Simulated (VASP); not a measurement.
Method: vdW-DF2, VASP's PBE PAW potentials (set 64) (plane waves; VASP).

The input files of a VASP run:

### INCAR
```
SYSTEM = MnO2
PREC = Accurate
ENCUT = 520
EDIFF = 1E-7
NELM = 100
ALGO = Normal
LREAL = .FALSE.
LASPH = .TRUE.
ISMEAR = 0
SIGMA = 0.05
GGA = ML
ZAB_VDW = -1.8867
LUSE_VDW = .TRUE.
AGGAC = 0.0
LMAXMIX = 4
ISPIN = 2
MAGMOM = 2.5 -2.5 -0.1 0.1 0.1 -0.1
LORBIT = 11
LWAVE = .FALSE.
LCHARG = .FALSE.
ICHARG = 11
```

File POSCAR:
```
MnO2
1
    4.4965764540    -0.0000000000     0.0000000000
   -0.0000000000     4.4965764540     0.0000000000
    0.0000000000     0.0000000000     2.9224869961
Mn O
2 4
Direct
  0.0000000000   0.0000000000   0.0000000000
  0.5000000000   0.5000000000   0.5000000000
  0.3042790081   0.3042790081   0.0000000000
  0.8042790081   0.1957209919   0.5000000000
  0.1957209919   0.8042790081   0.5000000000
  0.6957209919   0.6957209919   0.0000000000
```

### KPOINTS
```
k-points along high-symmetry lines
8
Line-mode
Reciprocal
  0.000000   0.000000   0.000000 ! GAMMA
  0.500000   0.500000   0.000000 ! Y

  0.500000   0.500000   0.000000 ! Y
  0.500000   0.500000   0.000000 ! C_0

  0.500000  -0.500000   0.000000 ! SIGMA_0
  0.000000   0.000000   0.000000 ! GAMMA

  0.000000   0.000000   0.000000 ! GAMMA
  0.000000   0.000000   0.500000 ! Z

  0.000000   0.000000   0.500000 ! Z
  0.500000  -0.500000   0.500000 ! A_0

  0.500000   0.500000   0.500000 ! E_0
  0.500000   0.500000   0.500000 ! T

  0.500000   0.500000   0.500000 ! T
  0.500000   0.500000   0.000000 ! Y

  0.000000   0.000000   0.000000 ! GAMMA
  0.500000   0.000000   0.000000 ! S

  0.500000   0.000000   0.000000 ! S
  0.500000   0.000000   0.500000 ! R

  0.500000   0.000000   0.500000 ! R
  0.000000   0.000000   0.500000 ! Z

  0.000000   0.000000   0.500000 ! Z
  0.500000   0.500000   0.500000 ! T
```

POTCAR, in this order: Mn_pv O (PBE.64 set). Program: vasp_std. Read from the step before: CHGCAR.

The run wrote:

**OUTCAR**
```
 ion  position               nearest neighbor table
   1  0.000  0.000  0.000-   4 1.92   5 1.92   4 1.92   5 1.92   6 1.93   3 1.93
   2  0.500  0.500  0.500-   3 1.92   3 1.92   6 1.92   6 1.92   5 1.93   4 1.93
   3  0.304  0.304  0.000-   2 1.92   2 1.92   1 1.93
   4  0.804  0.196  0.500-   1 1.92   1 1.92   2 1.93
   5  0.196  0.804  0.500-   1 1.92   1 1.92   2 1.93
   6  0.696  0.696  0.000-   2 1.92   2 1.92   1 1.93
  LATTYP: Found a simple tetragonal cell.
 ALAT       =     4.4965764540
 C/A-ratio  =     0.6499360182
 Subroutine PRICEL returns:
 Original cell was already a primitive cell.
 Subroutine GETGRP returns: Found 16 space group operations
The static configuration has the point symmetry D_2h.
 The point group associated with its full space group is D_4h.
The dynamic configuration has the point symmetry D_2h.
The overall configuration has the point symmetry D_2h.
 Subroutine INISYM returns: Found 16 space group operations
   k-points           NKPTS =     88   k-points in BZ     NKDIM =     88   number of bands    NBANDS=     30
   number of dos      NEDOS =    301   number of ions     NIONS =      6
   total plane-waves  NPLWV =  31104
   dimension x,y,z NGX =    36 NGY =   36 NGZ =   24
   dimension x,y,z NGXF=    72 NGYF=   72 NGZF=   48
   ions per type =               2   4
   PREC   = accura    normal or accurate (medium, high low for compatibility)
   ISTART =      0    job   : 0-new  1-cont  2-samecut
   ICHARG =     11    charge: 1-file 2-atom 10-const
   ISPIN  =      2    spin polarized calculation?
   LNONCOLLINEAR =      F non collinear calculations
   LSORBIT =      F    spin-orbit coupling
   INIWAV =      1    electr: 0-lowe 1-rand  2-diag
   ENCUT  =  520.0 eV  38.22 Ry    6.18 a.u.   8.36  8.36  5.43*2*pi/ulx,y,z
   NELM   =    100;   NELMIN=  2; NELMDL= -5     # of ELM steps
   EDIFF  = 0.1E-06   stopping-criterion for ELM
   LREAL  =      F    real-space projection
   NLSPLINE    = F    spline interpolate recip. space projectors
   LMAXMIX     =    4 max onsite mixed and CHGCAR
   VOSKOWN=      0    Vosko Wilk Nusair interpolation
   EDIFFG = 0.1E-05   stopping-criterion for IOM
   NSW    =      0    number of steps for IOM
...
```

File OSZICAR:
```
       N       E                     dE             d eps       ncg     rms          rms(c)
DAV:   1     0.588875885411E+03    0.58888E+03   -0.29809E+04 10672   0.203E+03
DAV:   2     0.206539955531E+02   -0.56822E+03   -0.54389E+03 11804   0.561E+02
DAV:   3    -0.307992733511E+02   -0.51453E+02   -0.48865E+02 12854   0.165E+02
DAV:   4    -0.333896400824E+02   -0.25904E+01   -0.20241E+01 12796   0.301E+01
DAV:   5    -0.334588671327E+02   -0.69227E-01   -0.68951E-01 11864   0.496E+00
DAV:   6    -0.334603507131E+02   -0.14836E-02   -0.14835E-02 11424   0.759E-01
DAV:   7    -0.334603968774E+02   -0.46164E-04   -0.46164E-04 13058   0.138E-01
DAV:   8    -0.334603982304E+02   -0.13530E-05   -0.13526E-05 11564   0.241E-02
DAV:   9    -0.334603982868E+02   -0.56384E-07   -0.56533E-07 10060   0.495E-03
   1 F= -.33460398E+02 E0= -.33458608E+02  d E =-.358027E-02  mag=     0.0000
```

OUTCAR:
```



 magnetization (x)

# of ion       s       p       d       tot
------------------------------------------
    1        0.018   0.016   2.381   2.415
    2       -0.018  -0.016  -2.381  -2.415
    3       -0.002  -0.005   0.000  -0.006
    4        0.002   0.005   0.000   0.006
    5        0.002   0.005   0.000   0.006
    6       -0.002  -0.005   0.000  -0.006
--------------------------------------------------
tot          0.000   0.000  -0.000  -0.000
```
(Selected blocks of OUTCAR.)

**OUTCAR**
```
 val. band max:        4.3267968658   @ k =   0.0000   0.0000   0.0714

 cond. band min:       4.3492670914   @ k =   0.3571   0.3571   0.0000



 spin component 1

 k-point     1 :       0.0000    0.0000    0.0000
  band No.  band energies     occupation
      1     -46.1727      1.00000
      2     -46.0636      1.00000
      3     -45.9758      1.00000
      4     -43.5181      1.00000
      5     -43.4548      1.00000
      6     -43.4370      1.00000
      7     -14.8379      1.00000
      8     -13.1722      1.00000
      9     -12.9499      1.00000
     10     -12.8515      1.00000
     11      -2.6555      1.00000
     12      -1.8586      1.00000
     13      -1.2999      1.00000
     14      -0.6873      1.00000
     15      -0.3913      1.00000
     16       0.8155      1.00000
     17       0.8855      1.00000
     18       1.3151      1.00000
     19       2.1982      1.00000
     20       2.2215      1.00000
     21       2.8823      1.00000
     22       2.9482      1.00000
     23       3.4126      1.00000
     24       3.4915      1.00000
     25       4.0574      1.00000
     26       4.2591      0.98444
     27       4.7146      0.00000
     28       5.3951      0.00000
     29       6.1188      0.00000
     30       7.3480      0.00000

 k-point     2 :       0.0714    0.0714    0.0000
  band No.  band energies     occupation
      1     -46.1727      1.00000
      2     -46.0636      1.00000
      3     -45.9758      1.00000
      4     -43.5181      1.00000
      5     -43.4548      1.00000
      6     -43.4370      1.00000
      7     -14.8035      1.00000
      8     -13.2111      1.00000
      9     -12.9585      1.00000
     10     -12.8554      1.00000
     11      -2.6070      1.00000
     12      -1.7972      1.00000
     13      -1.2426      1.00000
     14      -0.6900      1.00000
     15      -0.3659      1.00000
     16       0.6800      1.00000
     17       0.9056      1.00000
...
```

The density is held fixed in this step, so its total energy and stress have no physical meaning. The run gives a metal, in the collinear antiferromagnetic order set here: the 50 electrons would fill 25 bands per spin, yet band 26 is occupied at Γ and empty at (0.5, 0.5, 0). The printed "val. band max" and "cond. band min" are only the sampled levels nearest the Fermi level on either side, and the space between them is no band gap.

The compound is MnO2 in the rutile structure. It was relaxed first, which changed the volume by +6 %.
